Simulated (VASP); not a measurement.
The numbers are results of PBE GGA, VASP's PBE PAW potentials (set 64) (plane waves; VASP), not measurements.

Input for VASP

### INCAR
```
ALGO=Fast
EDIFF=1E-5
EDIFFG=-0.03
ENCUT=400
GGA=PE
IBRION=2
ISIF=2
ISMEAR=0
ISPIN=2
ISYM=0
LASPH=.TRUE.
LCHARG=.FALSE.
LMAXMIX=4
LORBIT=10
LREAL=Auto
LWAVE=.FALSE.
MAGMOM=63*0.0476
NELECT=253.0
NELM=100
NELMIN=4
NSW=60
NUPDOWN=3
PREC=Normal
SIGMA=0.05
SYSTEM=Ga32P31
```

File POSCAR:
```
Ga32P31
1.0
 11.0671092084   0.0000000000   0.0000000000
  0.0000000000  11.0671092084   0.0000000000
  0.0000000000   0.0000000000  11.0671092084
Ga P
32 31
Cartesian
  5.5335546042   0.0000000000   0.0000000000
  8.3003319063   2.7667773021   0.0000000000
  8.3003319063   0.0000000000   2.7667773021
  0.0000000000   0.0000000000   0.0000000000
  2.7667773021   2.7667773021   0.0000000000
  5.5335546042   5.5335546042   0.0000000000
  8.3003319063   8.3003319063   0.0000000000
  2.7667773021   0.0000000000   2.7667773021
  5.5541062260   2.8167010317   2.7806554570
  8.2514263507   5.4969556740   2.7815297587
  5.5335546042   0.0000000000   5.5335546042
  8.3505544479   2.7261720784   5.5636792755
  8.3003319063   0.0000000000   8.3003319063
  0.0000000000   5.5335546042   0.0000000000
  2.7667773021   8.3003319063   0.0000000000
  0.0000000000   2.7667773021   2.7667773021
  2.7667773021   5.5335546042   2.7667773021
  5.5335546042   8.3003319063   2.7667773021
  0.0000000000   0.0000000000   5.5335546042
  2.7667773021   2.7667773021   5.5335546042
  5.5695559105   5.4838632839   5.4954394801
  8.3003319063   8.3003319063   5.5335546042
  2.7667773021   0.0000000000   8.3003319063
  5.5335546042   2.7667773021   8.3003319063
  8.3003319063   5.5335546042   8.3003319063
  0.0000000000   8.3003319063   2.7667773021
  0.0000000000   5.5335546042   5.5335546042
  2.7667773021   8.3003319063   5.5335546042
  0.0000000000   2.7667773021   8.3003319063
  2.7667773021   5.5335546042   8.3003319063
  5.5335546042   8.3003319063   8.3003319063
  0.0000000000   8.3003319063   8.3003319063
  6.9169432552   1.3833886510   1.3833886510
  9.6837205574   4.1501659532   1.3833886510
  9.6837205574   1.3833886510   4.1501659532
  1.3833886510   1.3833886510   1.3833886510
  4.1501659532   4.1501659532   1.3833886510
  6.9169432552   6.9169432552   1.3833886510
  9.6837205574   9.6837205574   1.3833886510
  4.1501659532   1.3833886510   4.1501659532
  9.6837205574   6.9169432552   4.1501659532
  6.9169432552   1.3833886510   6.9169432552
  9.6837205574   4.1501659532   6.9169432552
  9.6837205574   1.3833886510   9.6837205574
  1.3833886510   6.9169432552   1.3833886510
  4.1501659532   9.6837205574   1.3833886510
  1.3833886510   4.1501659532   4.1501659532
  4.1501659532   6.9169432552   4.1501659532
  6.9169432552   9.6837205574   4.1501659532
  1.3833886510   1.3833886510   6.9169432552
  4.1501659532   4.1501659532   6.9169432552
  6.9169432552   6.9169432552   6.9169432552
  9.6837205574   9.6837205574   6.9169432552
  4.1501659532   1.3833886510   9.6837205574
  6.9169432552   4.1501659532   9.6837205574
  9.6837205574   6.9169432552   9.6837205574
  1.3833886510   9.6837205574   4.1501659532
  1.3833886510   6.9169432552   6.9169432552
  4.1501659532   9.6837205574   6.9169432552
  1.3833886510   4.1501659532   9.6837205574
  4.1501659532   6.9169432552   9.6837205574
  6.9169432552   9.6837205574   9.6837205574
  1.3833886510   9.6837205574   9.6837205574
```

### KPOINTS
```
K-points
0
Gamma
  1 1 1
```

POTCAR, in this order: Ga P (PBE.64 set). Program: vasp_gam.

The cell is charged, with a uniform compensating background. NUPDOWN holds the total moment at 3 μB, a high-spin state; a state of lower spin may lie lower in energy. The supercell is sampled at Γ alone, which is coarse: total energies, pressure and levels can be off, energies of defects by several tenths of an eV.

What does the run give for the energy per atom (σ→0)?

The energy per atom (σ→0) comes out as -4.291 eV/atom.

OSZICAR:
```
...
RMM:   4    -0.270341023179E+03   -0.29691E-05   -0.96690E-05   636   0.228E-02
  17 F= -.27034102E+03 E0= -.27034102E+03  d E =-.790567E-03  mag=     3.0000
       N       E                     dE             d eps       ncg     rms          rms(c)
DAV:   1    -0.270341031448E+03   -0.11238E-04   -0.89537E-04   736   0.550E-02    0.185E-02
RMM:   2    -0.270341034257E+03   -0.28082E-05   -0.51689E-05   564   0.160E-02    0.811E-03
RMM:   3    -0.270341035203E+03   -0.94649E-06   -0.12443E-05   359   0.743E-03    0.640E-03
RMM:   4    -0.270341035307E+03   -0.10397E-06   -0.22233E-06   333   0.321E-03
  18 F= -.27034104E+03 E0= -.27034104E+03  d E =-.802695E-03  mag=     3.0000
```

The cell is a supercell with a defect, built from GaP (zinc blende): vac_P, charge -2.
